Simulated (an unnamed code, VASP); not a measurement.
# GeS (puckered GeS monolayer) in two plane-wave programs

One calculation is typed for both programs; each brings its own data sets and cutoff. How far apart do they land?

Main program and level: unnamed code; plane waves, with VASP 6.6.1 beside it; single point at PBE with D3(BJ).

**1. Starting point**

The cell holds 4 atoms: 2 Ge and 2 S. Its edges and angles: a = 4.259 Å, b = 3.706 Å, c = 20.440 Å, α = 90.0°, β = 90.0°, γ = 90.0°. Vacuum lies along c.

**2. The unnamed code: single point, PBE with D3(BJ)**

The unnamed code runs on its default PAW (the set named soft_2) files.

A single point gives forces, pressure and levels at one fixed geometry, so differences don't come from the geometry; what else differs is listed under the comparison.

Input file input.yaml:

```yaml
crystal:
  lattice:
    - [4.2594519951, 0.0, 0.0]
    - [0.0, 3.706155804, 0.0]
    - [0.0, 0.0, 20.44]
  atoms:
    - { symbol: Ge, position: [0.0559060576, 0.0, 0.4375605203] }
    - { symbol: Ge, position: [0.5559060576, 0.5, 0.5624394797] }
    - { symbol: S, position: [0.4440939424, 0.5, 0.4466891669] }
    - { symbol: S, position: [0.9440939424, 0.0, 0.5533108331] }
hamiltonian:
  xc: pbe
  pseudopotentials: { kind: paw }
  dispersion: d3bj
kpoints:
  mp_grid: { grid: [8, 8, 1] }
scf:
  occupations: { method: fermi_dirac, width: 0.05 }
  n_extra_bands: 5
efield:
  axis: 3
  dipole_correction: true
  ramp_width: 0.04
output:
  forces: true
  eigenvalues: true
```

Started as:

```console
$ dft run input.yaml --threads 2 --pin off --max-ram 4608MiB --backend cpu --events-out ev --progress --plain --runs-dir out
```

Numbers of over 12 decimals in the logs are rounded to 6 here.

The log of the run:

```text
scf.n_extra_bands = 5 over 20 filled bands (N_el = 40.0): the run solves 25 bands
Engine: dft, aarch64-unknown-linux-gnu
Pseudopotentials: kind: paw
Pseudopotential: Ge, paw, valence charge 14, recommended cutoff 420 eV (normal), Ge.paw
Pseudopotential: S, paw, valence charge 6, recommended cutoff 420 eV (normal), S.paw
Functional definition: PBE
  parameter kappa = 0.804
  parameter beta = 0.066725
  exchange = pbe_x(kappa = kappa, mu = beta*pi^2/3)
  correlation = pbe_c(beta = beta)
Crystal: 4 atoms, lattice volume = 322.670 Å³
Basis set: ecut = 420 eV, 6303 PW (Γ), exchange–correlation on 60×50×288 points (8 copies of the dense FFT grid, shifted against one another)
Bands: 25, of which v1, the nominal top of the filled ones, is band 20 counted from 1 (19 counted from 0)
Symmetry: 2 space group operations
k-points: 25 of 64 (time reversal used)
Non-local potential: Ge, projectors of the file, l = 0: 2, l = 1: 2, l = 2: 3, l = 3: 1
Non-local potential: S, projectors of the file, l = 0: 2, l = 1: 2, l = 2: 2
PAW form: soft (Blöchl's): semilocal exchange-correlation on the pseudo side does not see the compensation charge
PAW one-centre angular grid: Ge, 590 points (default); XC on 64 Gauss nodes
PAW one-centre angular grid: S, 110 points (default); XC on 64 Gauss nodes
Initial density: superposition of atomic densities (neutral atoms: chi_scale 0, normalization atom), corrected by the library's trained network
Initial wavefunctions: pseudopotential atomic-orbital guess
Functional: x = pbe(κ = 0.804, μ = 0.219515), c = pbe(β = 0.066725)
SCF iter   1: F=—  HF=-10395.907058 eV  |F-HF|=—  |Δ(HF+E_count)|=         —  Δρ=1.23e-3  dr2=1.00e-2  ethr=1.77e-3  p=-0.000 e·Å  D=-2.58e-14 V/Å  ΔV_dip=0.00 eV  dr2_dipole=1.24e-11  V_vac-E_F(+/−)=4.26/4.26 eV  ⟨swp⟩=6.8  Hψ=3125  notcnv=0
efield: sawtooth ramp at fractional position 0.9800 (placed from the atoms, in the widest stretch of the axis that holds none; the zero of the levels goes with the place), width 0.0400; the density the first Hamiltonian is built on has a dipole p = -0.000 e·Å; the dipole correction subtracts the counter field D = -2.58e-14 V/Å, which shifts the + side's vacuum level by +0.00 eV against the − side's; the planar-averaged density in the ramp window peaks in size at 3.4e-6 e/Å³
preconditioner: auto → Resta (q_TF=auto, 1.927 Å⁻¹)  ε∞=2.1  [insulator: Δε(μ)=1.575 eV  Ē_g=8.964 eV  σ=0.050 eV  W_gap=1.00  n_scr=40 (ndim 8)  ℏωp=9.2 eV  f_vac=0.687  D(μ)=0.00/eV (n_scr^D=0)  ε∞_Penn≈2.1  vacuum switching on, ρ_ref=5.8e-3 e/Å³]
SCF iter   2: F=—  HF=-10395.905401 eV  |F-HF|=—  |Δ(HF+E_count)|=   1.66e-3  Δρ=5.33e-4  dr2=1.77e-3  ethr=2.50e-5  p=-0.000 e·Å  D=-7.14e-7 V/Å  ΔV_dip=0.00 eV  dr2_dipole=6.22e-11  V_vac-E_F(+/−)=4.17/4.17 eV  ⟨swp⟩=2.7  Hψ=1270  notcnv=0  defer=7
SCF iter   3: F=—  HF=-10395.905715 eV  |F-HF|=—  |Δ(HF+E_count)|=   3.13e-4  Δρ=1.52e-4  dr2=1.51e-4  ethr=4.43e-6  p=0.000 e·Å  D=3.75e-6 V/Å  ΔV_dip=-0.00 eV  dr2_dipole=1.52e-9  V_vac-E_F(+/−)=4.09/4.09 eV  ⟨swp⟩=2.6  Hψ=1013  notcnv=0  defer=7
SCF iter   4: F=—  HF=-10395.905743 eV  |F-HF|=—  |Δ(HF+E_count)|=   2.86e-5  Δρ=5.84e-5  dr2=1.51e-5  ethr=3.77e-7  p=-0.000 e·Å  D=-1.39e-5 V/Å  ΔV_dip=0.00 eV  dr2_dipole=1.28e-8  V_vac-E_F(+/−)=4.06/4.06 eV  ⟨swp⟩=2.0  Hψ=1129  notcnv=0  defer=7
SCF iter   5: F=—  HF=-10395.905653 eV  |F-HF|=—  |Δ(HF+E_count)|=   8.99e-5  Δρ=2.49e-5  dr2=1.94e-6  ethr=3.77e-8  p=0.000 e·Å  D=1.72e-5 V/Å  ΔV_dip=-0.00 eV  dr2_dipole=2.09e-8  V_vac-E_F(+/−)=4.06/4.06 eV  ⟨swp⟩=2.0  Hψ=1111  notcnv=0  defer=7
SCF iter   6: F=—  HF=-10395.905654 eV  |F-HF|=—  |Δ(HF+E_count)|=   5.46e-7  Δρ=8.68e-6  dr2=7.06e-7  ethr=4.85e-9  p=-0.000 e·Å  D=-4.28e-5 V/Å  ΔV_dip=0.00 eV  dr2_dipole=1.25e-7  V_vac-E_F(+/−)=4.06/4.06 eV  ⟨swp⟩=2.0  Hψ=819  notcnv=0  defer=7
SCF iter   7: F=—  HF=-10395.905654 eV  |F-HF|=—  |Δ(HF+E_count)|=   1.52e-7  Δρ=4.38e-6  dr2=4.57e-7  ethr=1.76e-9  p=0.000 e·Å  D=4.16e-5 V/Å  ΔV_dip=-0.00 eV  dr2_dipole=1.17e-7  V_vac-E_F(+/−)=4.06/4.06 eV  ⟨swp⟩=2.0  Hψ=754  notcnv=0  defer=7
SCF iter   8: F=-10395.905654 eV  HF=-10395.905654 eV  |F-HF|=1.64e-8  |Δ(HF+E_count)|=   4.88e-8  Δρ=1.47e-6  dr2=2.32e-8  ethr=2.50e-10  p=0.000 e·Å  D=8.76e-6 V/Å  ΔV_dip=-0.00 eV  dr2_dipole=5.14e-9  V_vac-E_F(+/−)=4.06/4.06 eV  ⟨swp⟩=7.6  Hψ=2650  notcnv=0
SCF 1 converged in 8 iterations: F = -10395.905654 eV  dr2 = 2.32e-8
  greatest PAW one-centre occupation: 0.998 electrons in one spin orbital (limit 2), on the Ge atom at site 0 (counted from 0), in its partial waves of l = 2
SCF converged after 8 iterations
Free energy (F): -10395.905654 eV
Harris-Foulkes:  -10395.905654 eV  (|F-HF|=1.64e-8)
Internal energy: -10395.905654 eV  (E = F + TS)
E sigma→0 (E₀):  -10395.905654 eV
Entropy (-TS):   -0.000000 eV (-0.000 meV/atom)
Fermi energy:    -0.929400 eV
Dipole field:    D = -0.000067 V/Å  (p = -0.000120 e·Å, saw-weighted, corrected)
Work function:   Φ+ = 4.0578 eV   Φ− = 4.0565 eV
Levels:          The Fermi level and band energies are counted from a zero that moves with the ramp; work functions are not
--- Per-component energies (eV) ---
  E_band       = -663.253372
  E_kinetic    = 430.727496
  E_local      = -24138.504132  (includes V_loc(G=0)·N_el)
  E_nonlocal   = 885.300187
  E_hartree    = 11538.731640
  E_xc         = -343.801659
  E_vxc        = -301.383238  (∫ρ·V_xc dr)
  E_paw        = -5230.095131  (= ΣΔE_a)
  E_vpaw       = -616.859922  (= ΣTr[D̂ρ^β])
  E_aug_tail   = 0.000606  (compensation charges beyond the density's cutoff)
  E_efield     = 0.000000  (sawtooth field / dipole correction)
  E_vefield    = 0.000000  (∫n·V_field dr)
  E_ewald      = 6462.617192
  E_disp       = -0.881854  (pairwise vdW)
  E_smearing   = -0.000000  (= −TS)
  E_closure    = -0.000000  (closes the sum)
  Σ components = -10395.905654   (vs F -10395.905654, Δ=0.00e0)
--- Forces (eV/Å), atoms counted from 1 ---
  atom   1  Ge     0.03011846     0.00000000     0.05149052
  atom   2  Ge     0.03012691     0.00000000    -0.05162572
  atom   3  S     -0.03010134     0.00000000     0.04287879
  atom   4  S     -0.03014443     0.00000000    -0.04270854
  max |Σ_I F_I| component: 3.50e-5 eV/Å
--- Band table (eV; the first three rows and the last of 25) ---
  k-point 0: bands = [... 16 lower, -4.8522, -3.4688, -3.4136, -1.8883, -0.0576, 1.1941, 1.8997, 2.5550, ... 1 higher]
  k-point 1: bands = [... 16 lower, -4.9058, -3.6676, -3.1187, -1.9741, 0.0633, 1.5843, 1.7514, 2.3199, ... 1 higher]
  k-point 2: bands = [... 16 lower, -4.6772, -3.7166, -2.7563, -2.2655, 0.4417, 0.5108, 1.6175, 1.9508, ... 1 higher]
  k-point 24: bands = [... 16 lower, -5.4386, -5.4386, -3.1876, -3.1875, 1.8386, 1.8386, 3.2162, 3.2162, ... 1 higher]
```

Wall time 12 s (2 threads of Arm Neoverse V1, shared host); peak memory 0.53 GiB; 24 s of CPU time.

In the SCF lines HF is the Harris–Foulkes energy and dr2 the Hartree energy of the density residual, in eV; the loop may stop once dr2 is under the threshold and the program's other checks hold. Hψ counts applications of the Hamiltonian.

**3. VASP: single point, PBE with D3(BJ)**

The same cell, functional, mesh and smearing now go to VASP, with its own data sets and cutoff.

Lines of VASP's logs that name or quote its potential files are left out.

Input file INCAR:

```
SYSTEM = GeS
PREC = Normal
ENCUT = 340
EDIFF = 1E-06
NELM = 120
ISMEAR = -1
SIGMA = 0.05
LREAL = .FALSE.
ALGO = Fast
GGA = PE
IVDW = 12
NBANDS = 24
LORBIT = 11
LWAVE = .FALSE.
LCHARG = .TRUE.
IDIPOL = 3
LDIPOL = .TRUE.
DIPOL = 0.5 0.5 0.5
LVHAR = .TRUE.
LVACPOTAV = .TRUE.
LELF = .TRUE.
NEDOS = 1500
```

Input file POSCAR:

```
GeS
1.0
    4.2594519951      0.0000000000      0.0000000000
    0.0000000000      3.7061558040      0.0000000000
    0.0000000000      0.0000000000     20.4400000000
Ge S
2 2
Direct
    0.0559060576      0.0000000000      0.4375605203
    0.5559060576      0.5000000000      0.5624394797
    0.4440939424      0.5000000000      0.4466891669
    0.9440939424      0.0000000000      0.5533108331
```

Input file KPOINTS:

```
Automatic mesh
0
Gamma
8 8 1
0 0 0
```

PAW data sets: Ge and S (PBE family, release 64).

Started as:

```console
$ mpirun -np 2 vasp_std
```

The log of the run:

```text
[banner, memory and clock lines left out]
running    2 mpi-ranks, on    1 nodes
 distrk:  each k-point on    2 cores,    1 groups
 distr:  one band on    1 cores,    2 groups

 POSCAR found type information on POSCAR GeS
 POSCAR found :  2 types and       4 ions
 LDA part: xc-table for (Slater+PW92), standard interpolation
 POSCAR, INCAR and KPOINTS ok, starting setup
 FFT: planning ... GRIDC
 FFT: planning ... GRID_SOFT
 FFT: planning ... GRID
 WAVECAR not read
 entering main loop
       N       E                     dE             d eps       ncg     rms          rms(c)
DAV:   1     0.106747709227E+03    0.10675E+03   -0.48458E+03  1200   0.418E+02
DAV:   2    -0.260892260083E+01   -0.10936E+03   -0.10209E+03  1688   0.104E+02
DAV:   3    -0.182383741012E+02   -0.15629E+02   -0.15412E+02  1592   0.429E+01
DAV:   4    -0.186655755923E+02   -0.42720E+00   -0.42681E+00  1488   0.877E+00
DAV:   5    -0.186746623958E+02   -0.90868E-02   -0.90865E-02  1704   0.124E+00    0.875E+00
RMM:   6    -0.181842507761E+02    0.49041E+00   -0.64296E-01  1482   0.241E+00    0.576E+00
RMM:   7    -0.181610785778E+02    0.23172E-01   -0.22982E-01  1551   0.163E+00    0.140E+00
RMM:   8    -0.181451522840E+02    0.15926E-01   -0.30230E-02  1533   0.684E-01    0.176E-01
RMM:   9    -0.181434069223E+02    0.17454E-02   -0.29875E-03  1636   0.266E-01    0.845E-02
RMM:  10    -0.181422744689E+02    0.11325E-02   -0.15856E-03  1589   0.150E-01    0.635E-02
RMM:  11    -0.181423748473E+02   -0.10038E-03   -0.42211E-04  1643   0.821E-02    0.674E-02
RMM:  12    -0.181429424642E+02   -0.56762E-03   -0.32148E-04  1614   0.593E-02    0.521E-02
RMM:  13    -0.181433157184E+02   -0.37325E-03   -0.66636E-05  1682   0.318E-02    0.270E-02
RMM:  14    -0.181436045924E+02   -0.28887E-03   -0.33707E-05  1683   0.192E-02    0.417E-03
RMM:  15    -0.181437468036E+02   -0.14221E-03   -0.84092E-06  1626   0.102E-02    0.311E-03
RMM:  16    -0.181438006272E+02   -0.53824E-04   -0.60888E-06  1590   0.727E-03    0.338E-03
RMM:  17    -0.181438219972E+02   -0.21370E-04   -0.17740E-06  1474   0.389E-03    0.323E-03
RMM:  18    -0.181438401854E+02   -0.18188E-04   -0.12314E-06  1480   0.316E-03    0.269E-03
RMM:  19    -0.181438468730E+02   -0.66876E-05   -0.22606E-07  1398   0.156E-03    0.128E-03
RMM:  20    -0.181438508086E+02   -0.39356E-05   -0.60965E-08  1254   0.878E-04    0.513E-04
RMM:  21    -0.181438526357E+02   -0.18271E-05   -0.43140E-08  1247   0.858E-04    0.192E-04
RMM:  22    -0.181438528244E+02   -0.18871E-06   -0.18916E-09  1022   0.569E-04
|                                                                             |
|           W    W    AA    RRRRR   N    N  II  N    N   GGGG   !!!           |
|           W    W   A  A   R    R  NN   N  II  NN   N  G    G  !!!           |
|           W    W  A    A  R    R  N N  N  II  N N  N  G       !!!           |
|           W WW W  AAAAAA  RRRRR   N  N N  II  N  N N  G  GGG   !            |
|           WW  WW  A    A  R   R   N   NN  II  N   NN  G    G                |
|           W    W  A    A  R    R  N    N  II  N    N   GGGG   !!!           |
|                                                                             |
|     Did not find any points to average over, which means that no vacuum     |
|     field-free region was found. Please increase the size of  your cell     |
|     in the dimension of the dipole correction to obtain accurate            |
|     workfunction values.                                                    |
|                                                                             |

   1 F= -.19025632E+02 E0= -.19025632E+02  d E =-.174118E-07
```

Parts of OUTCAR (step 3):

```text
ion  position               nearest neighbor table
   1  0.056  0.000  0.438-   4 2.41   3 2.49   3 2.49
   2  0.556  0.500  0.562-   3 2.41   4 2.49   4 2.49
   3  0.444  0.500  0.447-   2 2.41   1 2.49   1 2.49
   4  0.944  0.000  0.553-   1 2.41   2 2.49   2 2.49

  LATTYP: Found a simple orthorhombic cell.
 ALAT       =     3.7061558040
 B/A-ratio  =     1.1492911309
 C/A-ratio  =     5.5151486017

 Subroutine GETGRP returns: Found  4 space group operations
 (whereof  2 operations were pure point group operations)

The static configuration has the point symmetry C_1h.
 The point group associated with its full space group is C_2v.

 Found     25 irreducible k-points:

   k-points           NKPTS =     25   k-points in BZ     NKDIM =     25   number of bands    NBANDS=     24

   dimension x,y,z NGX =    20 NGY =   18 NGZ =   96
   dimension x,y,z NGXF=    40 NGYF=   36 NGZF=  192

   ENCUT  =  340.0 eV  24.99 Ry    5.00 a.u.   6.40  5.57 30.73*2*pi/ulx,y,z

   NELECT =      20.0000    total number of electrons

 k-points in reciprocal lattice and weights: Automatic mesh
   0.00000000  0.00000000  0.00000000       0.016
   0.12500000  0.00000000  0.00000000       0.031
   0.25000000  0.00000000  0.00000000       0.031
   0.37500000  0.00000000  0.00000000       0.031
   0.50000000  0.00000000  0.00000000       0.016
   0.00000000  0.12500000  0.00000000       0.031
   0.12500000  0.12500000  0.00000000       0.062
   0.25000000  0.12500000  0.00000000       0.062
   0.37500000  0.12500000  0.00000000       0.062
[...]
0.37500000  0.50000000  0.00000000       0.031
   0.50000000  0.50000000  0.00000000       0.016

 dipolmoment           0.000000      0.000000      0.000000 electrons x Angstroem

 average (electrostatic) potential at core
       1 -39.0085       2 -39.0085       3 -93.8616       4 -93.8616

 E-fermi :  -1.7568

 k-point     1 :       0.0000    0.0000    0.0000
  band No.  band energies     occupation
    ...
      6      -6.1661      2.00000
      7      -5.6959      2.00000
      8      -4.2986      2.00000
      9      -4.2545      2.00000
     10      -2.7142      2.00000
     11      -0.8899      0.00000
     12       0.3499      0.00000
     13       1.0570      0.00000
     14       1.7240      0.00000
     15       1.9235      0.00000
    ...

 k-point     2 :       0.1250    0.0000    0.0000
  band No.  band energies     occupation
    ...
      6      -5.8667      2.00000
      7      -5.6130      2.00000
      8      -4.2453      2.00000
      9      -3.8908      2.00000
     10      -2.9085      2.00000
     11      -0.7433      0.00000
     12       0.4754      0.00000
     13       0.6890      0.00000
     14       1.5923      0.00000
     15       1.8420      0.00000
    ...

 k-point     3 :       0.2500    0.0000    0.0000
  band No.  band energies     occupation
    ...
      6      -5.3768      2.00000
      7      -5.2249      2.00000
      8      -4.2555      2.00000
      9      -3.3399      2.00000
     10      -3.0745      2.00000
     11      -0.3614      0.00000
     12      -0.1243      0.00000
     13       0.6473      0.00000
     14       1.0036      0.00000
     15       2.1110      0.00000
    ...

 Edisp (eV)   -0.88178

  Total      -0.00557     0.00127     0.01695     0.00000     0.00000     0.00000
  in kB      -0.02767     0.00628     0.08415     0.00000     0.00000     0.00000
  external pressure =        0.02 kB  Pullay stress =        0.00 kB

  energy-cutoff  :      340.00
  volume of cell :      322.67
      direct lattice vectors                 reciprocal lattice vectors
     4.259451995  0.000000000  0.000000000     0.234771985  0.000000000  0.000000000
     0.000000000  3.706155804  0.000000000     0.000000000  0.269821360  0.000000000
     0.000000000  0.000000000 20.440000000     0.000000000  0.000000000  0.048923679

 POSITION                                       TOTAL-FORCE (eV/Angst)
 -----------------------------------------------------------------------------------
      0.23813      0.00000      8.94374        -0.012589      0.000000     -0.006890
      2.36786      1.85308     11.49626        -0.012589      0.000000      0.006890
      1.89160      1.85308      9.13033         0.012589      0.000000     -0.011175
      4.02132      0.00000     11.30967         0.012589      0.000000      0.011175
 -----------------------------------------------------------------------------------
    total drift:                               -0.002235      0.000000      0.000001

  FREE ENERGIE OF THE ION-ELECTRON SYSTEM (eV)
  ---------------------------------------------------
  free  energy   TOTEN  =       -19.0256322113 eV

  energy  without entropy=      -19.0256321939  energy(sigma->0) =      -19.02563220

 vacuum level on the upper side and lower side of the slab         2.293         2.293

 total charge
# of ion       s       p       d       tot
------------------------------------------
    1        1.321   0.784   0.066   2.171
    2        1.321   0.784   0.066   2.171
    3        1.353   2.340   0.000   3.693
    4        1.353   2.340   0.000   3.693
--------------------------------------------------
tot          5.349   6.248   0.131  11.727

[... 3 further parts left out ...]
```

The data set Ge keeps the semicore shell frozen, which is cheaper and a little less accurate.

**4. Differences**

Known differences besides the potentials themselves: the data sets hold 40 valence electrons in the unnamed code (default PAW (the set named soft_2) files) and 20 in VASP; the cutoff is 420 eV in the unnamed code and 340 eV in VASP (PREC = Normal); VASP leaves aspherical gradient terms in its spheres out (LASPH is not set), the unnamed code keeps them. Total energies have different zeros and are not compared.

Compared:

```
              quantity  unnamed  VASP  difference
gap on the k mesh (eV)   1.577  1.570      +0.007
```

At this near-relaxed geometry the largest component of a force difference is 59 meV/Å. A gap on the mesh is an upper bound, since the band edges may lie between its points.

**5. Further runs**

Further runs change the set-up of one program: the unnamed code's method, potentials or start, or VASP's data sets, cutoff or form of LDA. The table gives the unnamed code less VASP for each quantity, since a change that brings one quantity closer may part another.

```
                                        run  r.m.s. force difference (meV/Å)  gap on the k mesh (eV)
                                   as above                               41                  0.0070
   unnamed's larger PAW set (cutoff 580 eV)                               41                  0.0085
norm-conserving potentials (cutoff 1061 eV)                               38                  0.0049
```

Wall times of the further runs, in the table's order: the unnamed code 24 s and the unnamed code 53 s, on 2 threads of Arm Neoverse V1, shared host.

**6. Summary of results**

- r.m.s. force difference (single point, PBE with D3(BJ)): 41 meV/Å

In words: The r.m.s. force difference is 41 meV/Å (single point, PBE with D3(BJ)), beyond the 12 meV/Å picked in this series as the mark of a large difference. Single point, PBE with D3(BJ), norm-conserving potentials (cutoff 1061 eV): the difference in gap on the k mesh goes from 0.0070 to 0.0049 eV. How closely two codes agree says nothing of how well the functional describes the real material.

[Lines on the potential files, build, host, timing and source positions are cut from VASP's logs without a mark.]

[Logs are printed without paths, hosts, clocks, repeated set-up lines and the standing remarks that a program may print on its own settings, such as how far it seeks lower states.]

[Hosts, paths, dates, database ids (printed as entryN), source tags and the programs' standing remarks are cut or masked in the printed files.]
